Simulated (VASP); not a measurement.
# OsI: structure and properties in VASP

Wanted: the relaxed cell of OsI and its properties. The steps: relaxing cell and atoms (AM05), second relaxation, single point with fields (AM05), bands along the symmetry lines (AM05), density of states (AM05), volume scan with AM05, fit for AM05, core levels (AM05) and bands along the symmetry lines (AM05), changed input. The cell is invented: other elements were put on sites of a known structure type. It may not be a known or stable phase.

Calculated with VASP 6.6.1; AM05; plane waves and PAW (Os, I); invented cell.

### 1. Starting point

Before any relaxation, the start is as follows. The structure is cubic, space group Pm-3m (No. 221). The conventional cell has a = 3.840 Å, b = 3.840 Å, c = 3.840 Å, α = 90.00°, β = 90.00°, γ = 90.00°. Nearest to Os lie 8 I at 3.33 Å. Nearest to I lie 8 Os at 3.33 Å. Farther neighbours and most contacts between anions are not listed.

Coordinates:

```
Os I
1.0
     3.84047    0.00000    0.00000
     0.00000    3.84047    0.00000
     0.00000    0.00000    3.84047
Os I
1 1
Cartesian
  1.9202 1.9202 1.9202
  0.0000 0.0000 0.0000
```

### 2. Relaxing cell and atoms (AM05)

Properties are meant for the cell that this level of theory prefers, so cell and atoms are relaxed first (ISIF = 3) until forces and stress are small; EDIFFG sets the threshold. AM05 is built from the electron gas and the surface model, and does well on lattice constants.

Contents of INCAR:

```
SYSTEM = OsI
PREC = Accurate
ENCUT = 400
EDIFF = 1E-06
NELM = 100
ISMEAR = -1
SIGMA = 0.05
LREAL = .FALSE.
ALGO = Normal
GGA = AM
LORBIT = 11
LWAVE = .FALSE.
LCHARG = .FALSE.
IBRION = 2
NSW = 60
ISIF = 3
EDIFFG = -0.01
```

Contents of POSCAR:

```
OsI
1.0
    3.8404660000      0.0000000000      0.0000000000
    0.0000000000      3.8404660000      0.0000000000
    0.0000000000      0.0000000000      3.8404660000
Os I
1 1
Direct
    0.5000000000      0.5000000000      0.5000000000
    0.0000000000      0.0000000000      0.0000000000
```

Contents of KPOINTS:

```
Automatic mesh
0
Gamma
6 6 6
0 0 0
```

The projector-augmented-wave data sets are Os and I (PBE family, release 64).

Command:

```sh
> mpirun -np 1 vasp_std
```

Output:

```text
[banner, memory and clock lines left out]
running    1 mpi-ranks, on    1 nodes
 distrk:  each k-point on    1 cores,    1 groups
 distr:  one band on    1 cores,    1 groups

 POSCAR found type information on POSCAR OsI
 POSCAR found :  2 types and       2 ions
|                                                                             |
|               ----> ADVICE to this user running VASP <----                  |
|                                                                             |
|     You enforced a specific xc type in the INCAR file but a different       |
|     [... a line on the potential file left out ...]
|     I HOPE YOU KNOW WHAT YOU ARE DOING!                                     |
|                                                                             |

 LDA part: xc-table for (Slater+PW92), standard interpolation
 POSCAR, INCAR and KPOINTS ok, starting setup
 FFT: planning ... GRIDC
 FFT: planning ... GRID_SOFT
 FFT: planning ... GRID
 WAVECAR not read
 entering main loop
       N       E                     dE             d eps       ncg     rms          rms(c)
DAV:   1     0.521779699310E+02    0.52178E+02   -0.49898E+03   440   0.873E+02
DAV:   2    -0.366590634156E+01   -0.55844E+02   -0.51840E+02   546   0.225E+02
DAV:   3    -0.784936732440E+01   -0.41835E+01   -0.37942E+01   527   0.496E+01
DAV:   4    -0.798298074416E+01   -0.13361E+00   -0.13064E+00   534   0.982E+00
DAV:   5    -0.798613101869E+01   -0.31503E-02   -0.31452E-02   590   0.135E+00    0.112E+01
DAV:   6    -0.783532109678E+01    0.15081E+00   -0.77856E-01   660   0.701E+00    0.534E+00
DAV:   7    -0.780856929815E+01    0.26752E-01   -0.32944E-01   579   0.422E+00    0.441E+00
DAV:   8    -0.778333655258E+01    0.25233E-01   -0.14456E-01   595   0.321E+00    0.118E+00
DAV:   9    -0.778165205294E+01    0.16845E-02   -0.14059E-02   469   0.754E-01    0.121E+00
DAV:  10    -0.778137582856E+01    0.27622E-03   -0.15034E-03   476   0.334E-01    0.112E-01
DAV:  11    -0.778138712381E+01   -0.11295E-04   -0.59695E-05   510   0.662E-02    0.820E-02
DAV:  12    -0.778138657819E+01    0.54562E-06   -0.63413E-06   511   0.174E-02
   1 F= -.77813866E+01 E0= -.77595356E+01  d E =-.778139E+01
 curvature:   0.00 expect dE= 0.000E+00 dE for cont linesearch  0.000E+00
 trial: gam= 0.00000 g(F)=  0.000E+00 g(S)=  0.432E+01 ort = 0.000E+00 (trialstep = 0.100E+01)
 search vector abs. value=  0.432E+01
 bond charge predicted
       N       E                     dE             d eps       ncg     rms          rms(c)
DAV:   1    -0.322324890006E+02   -0.24451E+02   -0.64149E+02   608   0.279E+02    0.682E+01
DAV:   2    -0.138561212951E+02    0.18376E+02   -0.35328E+01   520   0.548E+01    0.143E+01
DAV:   3    -0.973799223224E+01    0.41181E+01   -0.49281E+00   472   0.178E+01    0.477E+00
DAV:   4    -0.906228040805E+01    0.67571E+00   -0.16193E+00   532   0.114E+01    0.651E+00
DAV:   5    -0.906238162707E+01   -0.10122E-03   -0.85826E-02   492   0.218E+00    0.494E+00
DAV:   6    -0.907696172858E+01   -0.14580E-01   -0.55497E-02   534   0.274E+00    0.159E+00
DAV:   7    -0.907439138029E+01    0.25703E-02   -0.10181E-02   595   0.105E+00    0.101E+00
DAV:   8    -0.907525474665E+01   -0.86337E-03   -0.60773E-04   464   0.203E-01    0.117E-01
DAV:   9    -0.907533272579E+01   -0.77979E-04   -0.15820E-03   610   0.167E-01    0.853E-02
DAV:  10    -0.907533322334E+01   -0.49755E-06   -0.11882E-05   455   0.216E-02    0.962E-03
DAV:  11    -0.907533303573E+01    0.18762E-06   -0.61874E-07   254   0.948E-03
   2 F= -.90753330E+01 E0= -.90612138E+01  d E =-.129395E+01
[...]
3 F= -.99804784E+01 E0= -.99655012E+01  d E =-.219909E+01
[...]
4 F= -.99847782E+01 E0= -.99698983E+01  d E =-.220339E+01
[...]
5 F= -.99849513E+01 E0= -.99702006E+01  d E =-.220356E+01
[...]
6 F= -.99844020E+01 E0= -.99695012E+01  d E =0.549276E-03
 trial-energy change:    0.000549  1 .order    0.000520   -0.001696    0.002735
 step:   0.3522(harm=  0.3611)  dis= 0.00000  next Energy=    -9.985266 (dE=-0.315E-03)
 bond charge predicted
       N       E                     dE             d eps       ncg     rms          rms(c)
DAV:   1    -0.998781255379E+01   -0.34098E-02   -0.59974E-02   462   0.190E+00    0.441E-01
DAV:   2    -0.998586501426E+01    0.19475E-02   -0.56149E-03   541   0.738E-01    0.189E-01
DAV:   3    -0.998539829223E+01    0.46672E-03   -0.83877E-04   486   0.247E-01    0.127E-01
DAV:   4    -0.998526642276E+01    0.13187E-03   -0.55485E-04   528   0.202E-01    0.144E-01
DAV:   5    -0.998526763678E+01   -0.12140E-05   -0.86143E-06   471   0.261E-02    0.133E-01
DAV:   6    -0.998526799732E+01   -0.36054E-06   -0.66553E-06   449   0.195E-02
   7 F= -.99852680E+01 E0= -.99704608E+01  d E =-.316731E-03
 curvature:  -0.18 expect dE=-0.766E-07 dE for cont linesearch -0.766E-07
 trial: gam= 0.00000 g(F)=  0.665E-64 g(S)=  0.425E-06 ort =-0.276E-04 (trialstep = 0.825E+00)
 search vector abs. value=  0.425E-06
 reached required accuracy - stopping structural energy minimisation
```

The job ended after 46 s (1 MPI rank of Intel Xeon Platinum 8488C (Sapphire Rapids), shared host; peak memory 0.17 GiB).

Lines that name or quote the potential files are left out of all logs, and their timing lines are given in words.

OUTCAR, selected parts (step 2):

```text
ion  position               nearest neighbor table
   1  0.500  0.500  0.500-   2 3.33   2 3.33   2 3.33   2 3.33   2 3.33   2 3.33   2 3.33   2 3.33

  LATTYP: Found a simple cubic cell.
 ALAT       =     3.8404660000

 Subroutine GETGRP returns: Found 48 space group operations
 (whereof 48 operations were pure point group operations)

The static configuration has the point symmetry O_h .

 Found     20 irreducible k-points:

   k-points           NKPTS =     20   k-points in BZ     NKDIM =     20   number of bands    NBANDS=     11

   dimension x,y,z NGX =    28 NGY =   28 NGZ =   28
   dimension x,y,z NGXF=    56 NGYF=   56 NGZF=   56

   ENCUT  =  400.0 eV  29.40 Ry    5.42 a.u.   6.26  6.26  6.26*2*pi/ulx,y,z

   NELECT =      15.0000    total number of electrons

 k-points in reciprocal lattice and weights: Automatic mesh
   0.00000000  0.00000000  0.00000000       0.005
   0.16666667  0.00000000  0.00000000       0.028
   0.33333333  0.00000000  0.00000000       0.028
   0.50000000  0.00000000  0.00000000       0.014
   0.16666667  0.16666667  0.00000000       0.056
   0.33333333  0.16666667  0.00000000       0.111
   0.50000000  0.16666667  0.00000000       0.056
   0.33333333  0.33333333  0.00000000       0.056
   0.50000000  0.33333333  0.00000000       0.056
[...]
0.50000000  0.50000000  0.33333333       0.028
   0.50000000  0.50000000  0.50000000       0.005

 average (electrostatic) potential at core
       1 -40.6461       2 -87.1993

 E-fermi :  10.9793

 k-point     1 :       0.0000    0.0000    0.0000
  band No.  band energies     occupation
    ...
      5       7.7539      2.00000
      6       7.7539      2.00000
      7       9.9068      2.00000
      8       9.9068      2.00000
      9       9.9068      2.00000
     10      11.0494      0.39479
     11      17.9348      0.00000

 k-point     2 :       0.1667    0.0000    0.0000
  band No.  band energies     occupation
    ...
      5       7.2094      2.00000
      6       8.2977      2.00000
      7       9.9403      2.00000
      8      10.7440      1.98207
      9      10.7440      1.98207
     10      12.7395      0.00000
     11      17.0086      0.00000

 k-point     3 :       0.3333    0.0000    0.0000
  band No.  band energies     occupation
    ...
      3       6.5232      2.00000
      4       6.5232      2.00000
      5       7.2453      2.00000
      6       9.8085      2.00000
      7      10.0089      2.00000
      8      12.3128      0.00000
      9      12.3128      0.00000
     10      14.2096      0.00000
     11      15.5498      0.00000

  Total       -0.0024222     -0.0024222     -0.0024222      0.0000000      0.0000000     -0.0000000
  in kB       -0.1049616     -0.1049616     -0.1049616      0.0000000      0.0000000     -0.0000000
  external PRESSURE =      -0.1049616 kB  Pullay stress =       0.0000000 kB

  energy-cutoff  :      400.00
  volume of cell :       36.97
      direct lattice vectors                 reciprocal lattice vectors
     3.331441962  0.000000000 -0.000000000     0.300170320  0.000000000 -0.000000000
    -0.000000000  3.331441962  0.000000000    -0.000000000  0.300170320 -0.000000000
     0.000000000  0.000000000  3.331441962     0.000000000 -0.000000000  0.300170320

 POSITION                                       TOTAL-FORCE (eV/Angst)
 -----------------------------------------------------------------------------------
      1.66572      1.66572      1.66572        -0.000000     -0.000000     -0.000000
      0.00000      0.00000     -0.00000         0.000000      0.000000      0.000000
 -----------------------------------------------------------------------------------
    total drift:                                0.000000      0.000000      0.000000

  FREE ENERGIE OF THE ION-ELECTRON SYSTEM (eV)
  ---------------------------------------------------
  free  energy   TOTEN  =        -9.9852679973 eV

  energy  without entropy=       -9.9556536311  energy(sigma->0) =       -9.97046081

 reached required accuracy - stopping structural energy minimisation

 total charge
# of ion       s       p       d       tot
------------------------------------------
    1        0.451   0.387   6.134   6.972
    2        1.576   2.428   0.219   4.223
--------------------------------------------------
tot          2.027   2.815   6.354  11.195

[... 3 further parts left out ...]
```

This run has no spin polarisation. Its electron count is odd, so without a moment it is a metal by construction. The k-mesh is coarse for a metal. The PAW data sets were made with PBE, which is usual practice but a small mismatch for other functionals. After so large a change of volume the plane waves of the start cell no longer fit, so the final stress carries a basis-set error. The run keeps the 48 symmetry operations of its start, so it cannot find a distortion of lower symmetry.

The steps of the relaxation:

```csv
step,energy less that of the first step (eV),largest force (eV/Å),pressure (GPa),volume (Å³)
1,0.0000,0.0000,-21.86,56.64
2,-1.2939,0.0000,54.70,30.51
3,-2.1991,0.0000,-2.53,37.57
4,-2.2034,0.0000,-0.84,37.16
5,-2.2036,0.0000,0.69,36.83
6,-2.2030,0.0000,-1.09,37.22
7,-2.2039,0.0000,-0.01,36.97
```

```csv
cell as run,before,after,change
a (Å),3.840,3.331,-13.3 %
b (Å),3.840,3.331,-13.3 %
c (Å),3.840,3.331,-13.3 %
volume (Å³/atom),28.32,18.49,-34.7 %
```

Final coordinates:

```
Os I
1.0
     3.33144    0.00000    0.00000
     0.00000    3.33144    0.00000
     0.00000    0.00000    3.33144
Os I
1 1
Direct
  0.50000 0.50000 0.50000
  0.00000 0.00000 0.00000
```

This step gave:

```
electrons                       : 15
bands                           : 11
irreducible k-points            : 20
symmetry operations             : 48
free energy (TOTEN)             : -9.985 eV
energy at zero smearing         : -9.970 eV
Fermi energy                    : 10.98 eV
pressure                        : -0.01050 GPa
metallic                        : yes
SCF cycles over all ionic steps : 61
```

It ends with forces that vanish by symmetry and a pressure of -0.01 GPa.

### 3. Second relaxation

The basis stayed that of the start cell while the cell moved. A rerun from the cell reached resets it; the error of the finite cutoff stays. The mesh changes with the cell too.

INCAR is that of step 2.

Contents of POSCAR:

```
OsI
1.0
    3.3314419617      0.0000000000      0.0000000000
    0.0000000000      3.3314419617      0.0000000000
    0.0000000000      0.0000000000      3.3314419617
Os I
1 1
Direct
    0.5000000000      0.5000000000      0.5000000000
    0.0000000000      0.0000000000      0.0000000000
```

Contents of KPOINTS:

```
Automatic mesh
0
Gamma
7 7 7
0 0 0
```

Command:

```sh
> mpirun -np 1 vasp_std
```

Output:

```text
[banner, memory and clock lines left out]
running    1 mpi-ranks, on    1 nodes
 distrk:  each k-point on    1 cores,    1 groups
 distr:  one band on    1 cores,    1 groups

 POSCAR found type information on POSCAR OsI
 POSCAR found :  2 types and       2 ions
 [... a notice as in an earlier step ...]

 LDA part: xc-table for (Slater+PW92), standard interpolation
 POSCAR, INCAR and KPOINTS ok, starting setup
 FFT: planning ... GRIDC
 FFT: planning ... GRID_SOFT
 FFT: planning ... GRID
 WAVECAR not read
 entering main loop
       N       E                     dE             d eps       ncg     rms          rms(c)
DAV:   1     0.630599667389E+02    0.63060E+02   -0.53407E+03   440   0.916E+02
DAV:   2    -0.608018674522E+01   -0.69140E+02   -0.62600E+02   521   0.268E+02
DAV:   3    -0.101659420167E+02   -0.40858E+01   -0.38205E+01   565   0.516E+01
DAV:   4    -0.102451481757E+02   -0.79206E-01   -0.78847E-01   503   0.825E+00
DAV:   5    -0.102469728387E+02   -0.18247E-02   -0.18242E-02   548   0.104E+00    0.243E+01
DAV:   6    -0.100877004220E+02    0.15927E+00   -0.14309E-01   528   0.301E+00    0.145E+01
DAV:   7    -0.100313127214E+02    0.56388E-01   -0.17392E-01   481   0.291E+00    0.175E+00
DAV:   8    -0.100302378940E+02    0.10748E-02   -0.10233E-02   535   0.105E+00    0.105E+00
DAV:   9    -0.100290568120E+02    0.11811E-02   -0.58080E-03   493   0.569E-01    0.993E-01
DAV:  10    -0.100289480648E+02    0.10875E-03   -0.21508E-04   464   0.113E-01    0.103E-01
DAV:  11    -0.100289474205E+02    0.64439E-06   -0.37013E-06   544   0.211E-02
   1 F= -.10028947E+02 E0= -.10018974E+02  d E =-.100289E+02
 curvature:   0.00 expect dE= 0.000E+00 dE for cont linesearch  0.000E+00
 trial: gam= 0.00000 g(F)=  0.000E+00 g(S)=  0.565E-03 ort = 0.000E+00 (trialstep = 0.100E+01)
 search vector abs. value=  0.565E-03
 bond charge predicted
       N       E                     dE             d eps       ncg     rms          rms(c)
DAV:   1    -0.100310372510E+02   -0.20892E-02   -0.54390E-02   459   0.180E+00    0.429E-01
DAV:   2    -0.100291214421E+02    0.19158E-02   -0.49626E-03   544   0.666E-01    0.162E-01
DAV:   3    -0.100287831073E+02    0.33833E-03   -0.52638E-04   458   0.176E-01    0.108E-01
DAV:   4    -0.100287156464E+02    0.67461E-04   -0.34927E-04   503   0.157E-01    0.140E-01
DAV:   5    -0.100287161178E+02   -0.47143E-06   -0.57508E-06   498   0.216E-02
   2 F= -.10028716E+02 E0= -.10018789E+02  d E =0.231303E-03
 trial-energy change:    0.000231  1 .order    0.000284   -0.000565    0.001133
 step:   0.3765(harm=  0.3327)  dis= 0.00000  next Energy=   -10.029057 (dE=-0.109E-03)
 bond charge predicted
       N       E                     dE             d eps       ncg     rms          rms(c)
DAV:   1    -0.100299662884E+02   -0.12506E-02   -0.20805E-02   459   0.111E+00    0.248E-01
DAV:   2    -0.100292180784E+02    0.74821E-03   -0.18684E-03   533   0.408E-01    0.102E-01
DAV:   3    -0.100290817836E+02    0.13629E-03   -0.20262E-04   452   0.108E-01    0.647E-02
DAV:   4    -0.100290528723E+02    0.28911E-04   -0.13559E-04   503   0.979E-02    0.808E-02
DAV:   5    -0.100290531406E+02   -0.26833E-06   -0.22468E-06   424   0.134E-02
   3 F= -.10029053E+02 E0= -.10019096E+02  d E =-.105720E-03
 curvature:  -0.17 expect dE=-0.104E-08 dE for cont linesearch -0.104E-08
 trial: gam= 0.00000 g(F)=  0.176E-66 g(S)=  0.628E-08 ort =-0.188E-05 (trialstep = 0.875E+00)
 search vector abs. value=  0.638E-08
 reached required accuracy - stopping structural energy minimisation
```

It took 9.8 s on 1 MPI rank; peak memory 0.14 GiB.

OUTCAR, selected parts (step 3):

```text
  LATTYP: Found a simple cubic cell.
 ALAT       =     3.3314419617

The static configuration has the point symmetry O_h .

 Found     20 irreducible k-points:

   dimension x,y,z NGX =    24 NGY =   24 NGZ =   24
   dimension x,y,z NGXF=    48 NGYF=   48 NGZF=   48

   ENCUT  =  400.0 eV  29.40 Ry    5.42 a.u.   5.43  5.43  5.43*2*pi/ulx,y,z

   NELECT =      15.0000    total number of electrons

 E-fermi :  11.0021

 k-point     1 :       0.0000    0.0000    0.0000
  band No.  band energies     occupation
    ...
      5       7.7818      2.00000
      6       7.7818      2.00000
      7       9.9432      2.00000
      8       9.9432      2.00000
      9       9.9432      2.00000
     10      11.1070      0.21879
     11      17.9788      0.00000

 k-point     2 :       0.1429    0.0000    0.0000
  band No.  band energies     occupation
    ...
      5       7.3485      2.00000
      6       8.1880      2.00000
      7       9.9686      2.00000
      8      10.5913      1.99946
      9      10.5913      1.99946
     10      12.4913      0.00000
     11      17.2571      0.00000

  Total        0.0002946      0.0002946      0.0002946      0.0000000      0.0000000      0.0000000
  in kB        0.0127949      0.0127949      0.0127949      0.0000000      0.0000000      0.0000000
  external PRESSURE =       0.0127949 kB  Pullay stress =       0.0000000 kB

  energy-cutoff  :      400.00
  volume of cell :       36.89
      direct lattice vectors                 reciprocal lattice vectors
     3.328768129 -0.000000000  0.000000000     0.300411432  0.000000000  0.000000000
    -0.000000000  3.328768129  0.000000000     0.000000000  0.300411432  0.000000000
    -0.000000000 -0.000000000  3.328768129    -0.000000000 -0.000000000  0.300411432

 POSITION                                       TOTAL-FORCE (eV/Angst)
 -----------------------------------------------------------------------------------
      1.66438      1.66438      1.66438        -0.000000     -0.000000      0.000000
      0.00000      0.00000      0.00000         0.000000      0.000000      0.000000
 -----------------------------------------------------------------------------------
    total drift:                                0.000000     -0.000000     -0.000000

  FREE ENERGIE OF THE ION-ELECTRON SYSTEM (eV)
  ---------------------------------------------------
  free  energy   TOTEN  =       -10.0290531406 eV

  energy  without entropy=      -10.0091396125  energy(sigma->0) =      -10.01909638

 total charge
# of ion       s       p       d       tot
------------------------------------------
    1        0.452   0.388   6.144   6.985
    2        1.577   2.427   0.220   4.223
--------------------------------------------------
tot          2.029   2.814   6.364  11.208

[... 3 parts as in an earlier step ...]

[... 7 further parts left out ...]
```

CONTCAR:

```
OsI
   1.00000000000000
     3.3287681288454785   -0.0000000000000000    0.0000000000000000
    -0.0000000000000000    3.3287681288454785    0.0000000000000000
    -0.0000000000000000   -0.0000000000000000    3.3287681288454785
  Os              I
     1     1
Direct
     0.5000000000000000    0.5000000000000000    0.5000000000000000
     0.0000000000000000    0.0000000000000000    0.0000000000000000
```

Little changed from the start: no atom moved by 0.005 Å and no cell edge by 0.1 %.

This step gave:

```yaml
free_energy_toten: -10.03 eV
energy_at_zero_smearing: -10.02 eV
fermi_energy: 11.00 eV
pressure: 0.001279 GPa
scf_cycles_over_all_ionic_steps: 21
```

It ends with forces that vanish by symmetry and a pressure of 0.00 GPa.

(Part 1 of 4 ends here.)

[Lines on the potential files, build, host, timing and source positions are cut from VASP's logs without a mark.]

[Logs are printed without paths, hosts, clocks, repeated set-up lines and the standing remarks that a program may print on its own settings, such as how far it seeks lower states.]

[Hosts, paths, dates, database ids (printed as entryN), source tags and the programs' standing remarks are cut or masked in the printed files.]

[A measured line is paired with the nearest computed mode of its activity, which favours agreement.]

[In band tables of VASP the shares of atoms and orbitals are scaled to a sum of 1 inside the atoms' spheres.]
